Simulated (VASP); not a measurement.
Method: PBE GGA with D4 dispersion, VASP's PBE PAW potentials (set 64) (plane waves; VASP).

VASP ran on this input.

**INCAR**
```
SYSTEM = Na2S
PREC = Accurate
ENCUT = 520
EDIFF = 1E-6
NELM = 100
ALGO = Normal
LREAL = .FALSE.
LASPH = .TRUE.
ISMEAR = 0
SIGMA = 0.05
GGA = PE
IVDW = 13
LWAVE = .FALSE.
LCHARG = .FALSE.
IBRION = 2
ISIF = 3
NSW = 60
EDIFFG = -0.02
```

**POSCAR**
```
Na2S
1
    0.0000000000     3.2700000000     3.2700000000
    3.2700000000     0.0000000000     3.2700000000
    3.2700000000     3.2700000000     0.0000000000
Na S
2 1
Direct
  0.2500000000   0.2500000000   0.2500000000
  0.7500000000   0.7500000000   0.7500000000
  0.0000000000   0.0000000000   0.0000000000
```

KPOINTS:
```
Regular mesh
0
Gamma
5 5 5
0 0 0
```

POTCAR, in this order: Na_pv S (PBE.64 set). Program: vasp_std.

Q: Estimate the energy per atom (σ→0), dispersion energy, volume per atom, band gap (on the k-mesh).

A: 
```json
{
 "energy per atom (σ→0)": "-3.403 eV/atom",
 "dispersion_energy": "-5.41 kcal/mol",
 "band gap (on the k-mesh)": "2.51 eV",
 "volume_per_atom": "23.18 Å³/atom"
}
```

### OSZICAR
```
...
       N       E                     dE             d eps       ncg     rms          rms(c)
DAV:   1    -0.997670934600E+01   -0.23103E-02   -0.90598E-02   340   0.525E+00    0.414E-01
DAV:   2    -0.997392146671E+01    0.27879E-02   -0.45185E-03   340   0.831E-01    0.186E-01
DAV:   3    -0.997329320712E+01    0.62826E-03   -0.11292E-03   322   0.476E-01    0.817E-02
DAV:   4    -0.997323023112E+01    0.62976E-04   -0.45167E-05   328   0.579E-02    0.325E-02
DAV:   5    -0.997322298815E+01    0.72430E-05   -0.27794E-06   270   0.162E-02    0.130E-02
DAV:   6    -0.997322304380E+01   -0.55651E-07   -0.29981E-07   158   0.994E-03
   2 F= -.10207858E+02 E0= -.10207858E+02  d E =-.473265E-03
```

The compound is Na2S in the antifluorite structure. This run relaxes it. Symmetry was kept, so distortions that lower it aren't found.
